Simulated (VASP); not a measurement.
# LaBRh3 (Pm-3m) in VASP: single point with r2SCAN

Aim: the single point of LaBRh3 with r2SCAN.

Program: VASP 6.6.1. These are calculated values, not measurements. Logs are shortened: lines on timing, memory, paths and dates and some standing lists are left out, and cuts for length are marked.

## Step 1: The cell of the first run

Symmetry: Pm-3m, No. 221, cubic system. The conventional cell has a = 4.348 Å, b = 4.348 Å, c = 4.348 Å, α = 90.00°, β = 90.00°, γ = 90.00°. B (site symmetry m-3m) has 6 Rh at 2.17 Å within 2.9 Å. Within 2.9 Å of Rh (site symmetry 4/mmm) lie 2 B at 2.17 Å. La (site symmetry m-3m) has 12 Rh at 3.07 Å and 8 B at 3.77 Å within 4.0 Å.

## Step 2: Single point, r2SCAN

Input file POSCAR:

```
LaBRh3
1.0
    4.3482340000      0.0000000000      0.0000000000
    0.0000000000      4.3482340000      0.0000000000
    0.0000000000      0.0000000000      4.3482340000
B Rh La
1 3 1
Direct
    0.5000000000      0.5000000000      0.5000000000
    0.0000000000      0.5000000000      0.5000000000
    0.5000000000      0.0000000000      0.5000000000
    0.5000000000      0.5000000000      0.0000000000
    0.0000000000      0.0000000000      0.0000000000
```

Input file INCAR.step1:

```
  ALGO = Normal
  EDIFF = 1E-4
  ENCUT = 520
  GGA = PE
  ISMEAR = -1
  LASPH = T
  LCHARG = F
  LREAL = F
  LWAVE = T
  NBANDS = 38
  NELM = 80
  PREC = Accurate
  SIGMA = 0.1
```

Input file INCAR.step2:

```
  ALGO = Normal
  EDIFF = 1E-6
  ENCUT = 520
  ISIF = 2
  ISMEAR = -1
  ISTART = 1
  LASPH = T
  LCHARG = T
  LELF = T
  LMIXTAU = T
  LREAL = F
  LVHAR = T
  LWAVE = F
  METAGGA = R2SCAN
  NBANDS = 38
  NELM = 80
  PREC = Accurate
  SIGMA = 0.1
```

Input file KPOINTS:

```
k-points
0
Gamma
  8 8 8
```

Potentials or basis: VASP PAW PBE potentials, release 64 (B, Rh_pv, La).

Command:

```console
> cat potpaw_PBE.64/B/POTCAR potpaw_PBE.64/Rh_pv/POTCAR potpaw_PBE.64/La/POTCAR > POTCAR
> cp INCAR.step1 INCAR
> mpirun -np 1 vasp_std > vasp.out
> cp INCAR.step2 INCAR
> mpirun -np 1 vasp_std > vasp.out
```

OUTCAR:

```text
EDIFF = 1E-6
   ENCUT = 520
   ISIF = 2
   ISMEAR = -1
   ISTART = 1
   LASPH = T
   LREAL = F
   METAGGA = R2SCAN
   NELM = 80
   PREC = Accurate

 ion  position               nearest neighbor table
   1  0.500  0.500  0.500-   2 2.17   3 2.17   4 2.17   4 2.17   3 2.17   2 2.17
   2  0.000  0.500  0.500-   1 2.17   1 2.17   4 3.07   5 3.07   4 3.07   5 3.07   3 3.07   5 3.07
                             5 3.07   3 3.07   3 3.07   4 3.07   4 3.07   3 3.07
   3  0.500  0.000  0.500-   1 2.17   1 2.17   4 3.07   5 3.07   4 3.07   5 3.07   2 3.07   2 3.07
                             4 3.07   4 3.07   2 3.07   5 3.07   5 3.07   2 3.07
   4  0.500  0.500  0.000-   1 2.17   1 2.17   3 3.07   5 3.07   2 3.07   2 3.07   3 3.07   3 3.07
                             5 3.07   3 3.07   2 3.07   5 3.07   2 3.07   5 3.07
   5  0.000  0.000  0.000-   2 3.07   3 3.07   4 3.07   2 3.07   3 3.07   2 3.07   4 3.07   2 3.07
                             3 3.07   4 3.07   3 3.07   4 3.07

  LATTYP: Found a simple cubic cell.
 ALAT       =     4.3482340000

  Lattice vectors:

 A1 = (   4.3482340000,   0.0000000000,   0.0000000000)
 A2 = (   0.0000000000,   4.3482340000,   0.0000000000)
 A3 = (   0.0000000000,   0.0000000000,   4.3482340000)

Analysis of symmetry for initial positions (statically):
=====================================================================
 Subroutine PRICEL returns:
 Original cell was already a primitive cell.

 Routine SETGRP: Setting up the symmetry group for a
 simple cubic supercell.

 Subroutine GETGRP returns: Found 48 space group operations
 (whereof 48 operations were pure point group operations)
 out of a pool of 48 trial point group operations.

The static configuration has the point symmetry O_h .

Analysis of symmetry for dynamics (positions and initial velocities):
=====================================================================
 Subroutine PRICEL returns:
 Original cell was already a primitive cell.

 Routine SETGRP: Setting up the symmetry group for a
 simple cubic supercell.

 Subroutine GETGRP returns: Found 48 space group operations
 (whereof 48 operations were pure point group operations)
 out of a pool of 48 trial point group operations.

The dynamic configuration has the point symmetry O_h .

 Subroutine INISYM returns: Found 48 space group operations
 (whereof 48 operations are pure point group operations),
 and found     1 'primitive' translations

----------------------------------------------------------------------------------------

                                     Primitive cell

  volume of cell :      82.2127

  direct lattice vectors                    reciprocal lattice vectors
     4.348234000  0.000000000  0.000000000     0.229978423  0.000000000  0.000000000
     0.000000000  4.348234000  0.000000000     0.000000000  0.229978423  0.000000000
     0.000000000  0.000000000  4.348234000     0.000000000  0.000000000  0.229978423

  length of vectors
     4.348234000  4.348234000  4.348234000     0.229978423  0.229978423  0.229978423

  position of ions in fractional coordinates (direct lattice)
     0.500000000  0.500000000  0.500000000
     0.000000000  0.500000000  0.500000000
     0.500000000  0.000000000  0.500000000
     0.500000000  0.500000000  0.000000000
     0.000000000  0.000000000  0.000000000

  ion indices of the primitive-cell ions
   primitive index   ion index
                 1           1
                 2           2
                 3           3
                 4           4
                 5           5

----------------------------------------------------------------------------------------

 KPOINTS: k-points

Automatic generation of k-mesh.
 Grid dimensions read from file:
 generate k-points for:    8    8    8

 Generating k-lattice:

  Cartesian coordinates                     Fractional coordinates (reciprocal lattice)
     0.028747303  0.000000000  0.000000000     0.125000000  0.000000000  0.000000000
     0.000000000  0.028747303  0.000000000     0.000000000  0.125000000  0.000000000
     0.000000000  0.000000000  0.028747303     0.000000000  0.000000000  0.125000000

  Length of vectors
     0.028747303  0.028747303  0.028747303

  Shift w.r.t. Gamma in fractional coordinates (k-lattice)
     0.000000000  0.000000000  0.000000000

 Subroutine IBZKPT returns following result:
 ===========================================

 Found     35 irreducible k-points:

 Following reciprocal coordinates:
            Coordinates               Weight
  0.000000  0.000000  0.000000      1.000000
  0.125000  0.000000  0.000000      6.000000
  0.250000  0.000000  0.000000      6.000000
  0.375000  0.000000  0.000000      6.000000
  0.500000  0.000000  0.000000      3.000000
  0.125000  0.125000  0.000000     12.000000
[... 16 lines left out ...]
  0.375000  0.375000  0.125000     24.000000
  0.500000  0.375000  0.125000     24.000000
 [... further k-points ...]
   k-points           NKPTS =     35   k-points in BZ     NKDIM =     35   number of bands    NBANDS=     38
   number of dos      NEDOS =    301   number of ions     NIONS =      5
   total plane-waves  NPLWV =  32768
   dimension x,y,z NGX =    32 NGY =   32 NGZ =   32
   dimension x,y,z NGXF=    64 NGYF=   64 NGZF=   64
   ions per type =               1   3   1
   NGX,Y,Z   is equivalent  to a cutoff of  12.23, 12.23, 12.23 a.u.
   NGXF,Y,Z  is equivalent  to a cutoff of  24.47, 24.47, 24.47 a.u.
 SYSTEM =  unknown system
   PREC   = accura    normal or accurate (medium, high low for compatibility)
   ISTART =      1    job   : 0-new  1-cont  2-samecut
   ICHARG =      0    charge: 1-file 2-atom 10-const
   ISPIN  =      1    spin polarized calculation?
   LNONCOLLINEAR =      F non collinear calculations
   LSORBIT =      F    spin-orbit coupling
   LASPH  =      T    aspherical Exc in radial PAW
   ENCUT  =  520.0 eV  38.22 Ry    6.18 a.u.   8.08  8.08  8.08*2*pi/ulx,y,z
   NELM   =     80;   NELMIN=  2; NELMDL=  0     # of ELM steps
   EDIFF  = 0.1E-05   stopping-criterion for ELM
   LREAL  =      F    real-space projection
   EDIFFG = 0.1E-04   stopping-criterion for IOM
   NSW    =      0    number of steps for IOM
   IBRION =     -1    ionic relax: 0-MD 1-quasi-New 2-CG
   NFREE  =      0    steps in history (QN), initial steepest desc. (CG)
   ISIF   =      2    stress and relaxation
   ISYM   =      2    0-nonsym 1-usesym 2-fastsym
   POTIM  = 0.5000    time-step for ionic-motion
   TEBEG  =    0.0;   TEEND  =   0.0 temperature during run
   PSTRESS=    0.0 pullay stress
   NELECT =      59.0000    total number of electrons
   NUPDOWN=      -1.0000    fix difference up-down
   EMIN   =  10.00;   EMAX   =-10.00  energy-range for DOS
   EFERMI =   0.00;   METHOD = LEGACY
   ISMEAR =    -1;   SIGMA  =   0.10  broadening in eV -4-tet -1-fermi 0-gaus
   EFERMI_NEDOS =   21; number of points for ismear=-14 and -15
   IALGO  =     38    algorithm
   IMIX   =      4    mixing-type and parameters
     AMIX     =   0.40;   BMIX     =  1.00
     AMIX_MAG =   1.60;   BMIX_MAG =  1.00
  volume/ion in A,a.u.               =      16.44       110.96
  Fermi-wavevector in a.u.,A,eV,Ry     =   1.465703  2.769777 29.229189  2.148285
  Thomas-Fermi vector in A             =   2.581528
   LORBIT       =      0    0 simple, 1 ext, 2 COOP (PROOUT), +10 PAW based schemes
   METAGGA = R2SCAN    functional components
   LHFCALC =     F    Hartree Fock is set to
   AEXX    =    0.0000 exact exchange contribution
   IVDW    =     0    specifies the selected vdW correction
   LEPSILON=     F    determine dielectric tensor
   LRPA    =     F    only Hartree local field effects (RPA)
 non-spin polarized calculation
  energy-cutoff  :      520.00
  volume of cell :       82.21
 maximum number of plane-waves:      2272
   NGX = 17   NGY = 17   NGZ = 17

 number of electron      59.0000049 magnetization

 Free energy of the ion-electron system (eV)
  ---------------------------------------------------
  ext. energy  EPLUGINS =         0.00000000
  ---------------------------------------------------
  free energy    TOTEN  =      -113.10181342 eV

  energy without entropy =     -112.99323870  energy(sigma->0) =     -113.04752606

 E-fermi :   9.3550     XC(G=0): -13.0909

 val. band max:        9.3515931381   @ k =   0.2500   0.2500   0.1250
 cond. band min:       9.3703514096   @ k =   0.2500   0.1250   0.0000
 fundamental gap:      0.0187582714
 Fermi energy:         9.3549754487

 k-point     1 :       0.0000    0.0000    0.0000
  band No.  band energies     occupation
      1     -38.1635      2.00000
      2     -38.1635      2.00000
      3     -38.1635      2.00000
      4     -37.7588      2.00000
      5     -37.7588      2.00000
      6     -37.7588      2.00000
[... 30 lines left out ...]
     37      13.0418      0.00000
     38      13.0445      0.00000

 k-point     2 :       0.1250    0.0000    0.0000
  band No.  band energies     occupation
      1     -38.1626      2.00000
      2     -38.1626      2.00000
      3     -38.1617      2.00000
      4     -37.7609      2.00000
      5     -37.7590      2.00000
      6     -37.7590      2.00000
[... 30 lines left out ...]
     37      13.0678      0.00000
     38      13.1296      0.00000

 k-point     3 :       0.2500    0.0000    0.0000
  band No.  band energies     occupation
      1     -38.1603      2.00000
      2     -38.1603      2.00000
      3     -38.1573      2.00000
      4     -37.7662      2.00000
      5     -37.7596      2.00000
      6     -37.7596      2.00000
[... 30 lines left out ...]
     37      13.1245      0.00000
     38      13.1654      0.00000

 k-point     4 :       0.3750    0.0000    0.0000
  band No.  band energies     occupation
      1     -38.1581      2.00000
      2     -38.1581      2.00000
      3     -38.1527      2.00000
      4     -37.7717      2.00000
      5     -37.7607      2.00000
      6     -37.7607      2.00000
[... 30 lines left out ...]
     37      13.1895      0.00000
     38      13.2143      0.00000
[... 703 lines left out ...]
      4     -37.8048      2.00000
      5     -37.7840      2.00000
      6     -37.7746      2.00000
[... 30 lines left out ...]
     37      13.0776      0.00000
     38      13.1577      0.00000

 k-point    23 :       0.3750    0.3750    0.1250
  band No.  band energies     occupation
      1     -38.2217      2.00000
      2     -38.1374      2.00000
      3     -38.0963      2.00000
      4     -37.8127      2.00000
      5     -37.7819      2.00000
      6     -37.7813      2.00000
[... 30 lines left out ...]
     37      13.0900      0.00000
     38      13.1586      0.00000

 k-point    24 :       0.5000    0.3750    0.1250
  band No.  band energies     occupation
      1     -38.2259      2.00000
      2     -38.1365      2.00000
      3     -38.0910      2.00000
      4     -37.8169      2.00000
      5     -37.7842      2.00000
      6     -37.7816      2.00000
[... 30 lines left out ...]
     37      13.0912      0.00000
     38      13.1667      0.00000

 [... further k-points ...]
[... 5 lines left out ...]
  --------------------------------------------------------------------------------------
  -------------------------------------------------------------------------------------
  Total       -4.8153610     -4.8153610     -4.8153610     -0.0000000     -0.0000000      0.0000000
  in kB      -93.8427462    -93.8427462    -93.8427462     -0.0000000     -0.0000000      0.0000000
  external PRESSURE =     -93.8427462 kB  Pullay stress =       0.0000000 kB

 VOLUME and BASIS-vectors are now :
 -----------------------------------------------------------------------------
  energy-cutoff  :      520.00
  volume of cell :       82.21
      direct lattice vectors                 reciprocal lattice vectors
     4.348234000  0.000000000  0.000000000     0.229978423  0.000000000  0.000000000
     0.000000000  4.348234000  0.000000000     0.000000000  0.229978423  0.000000000
     0.000000000  0.000000000  4.348234000     0.000000000  0.000000000  0.229978423

 POSITION                                       TOTAL-FORCE (eV/Angst)
 -----------------------------------------------------------------------------------
      2.17412      2.17412      2.17412         0.000000      0.000000      0.000000
      0.00000      2.17412      2.17412         0.000000      0.000000      0.000000
      2.17412      0.00000      2.17412         0.000000      0.000000      0.000000
      2.17412      2.17412      0.00000         0.000000      0.000000      0.000000
      0.00000      0.00000      0.00000         0.000000      0.000000      0.000000
 -----------------------------------------------------------------------------------
    total drift:                               -0.000000      0.000000      0.000000

  FREE ENERGIE OF THE ION-ELECTRON SYSTEM (eV)
  ---------------------------------------------------
  free  energy   TOTEN  =      -113.1018134225 eV

  energy  without entropy=     -112.9932386973  energy(sigma->0) =     -113.04752606
```

Run time: 1.9 min. Hardware: 1 thread of Intel Xeon 6975P-C (Granite Rapids), shared host; peak memory 0.27 GiB.

Results:

| Item | Value |
| --- | --- |
| Free energy | -113.1018 eV |
| Pressure | -9.4 GPa |
| Band gap on the k mesh | zero (an odd number of electrons rules out a gap without spin polarisation) |

Levels at points of the mesh, in eV from the Fermi level:
```
           k point  band 26  band 27  band 28  band 29  band 30  band 31  band 32  band 33
(0.00, 0.00, 0.00)    -0.51    -0.51    -0.51     0.13     0.21     0.21     0.21     3.46
(0.50, 0.00, 0.00)    -1.14    -1.14    -1.14    -0.76     0.21     1.73     1.73     3.23
(0.50, 0.50, 0.00)    -1.66    -1.34    -1.12    -1.01    -0.24     1.52     1.52     3.33
(0.50, 0.50, 0.50)    -1.32     0.03     0.03     0.03     1.98     1.98     1.98     2.69
```

Caveat: the cell stands under tension; the PAW data sets were made with another functional, which shifts forces and pressure a little; spin-orbit coupling is left out, which moves the levels of the heavy elements.
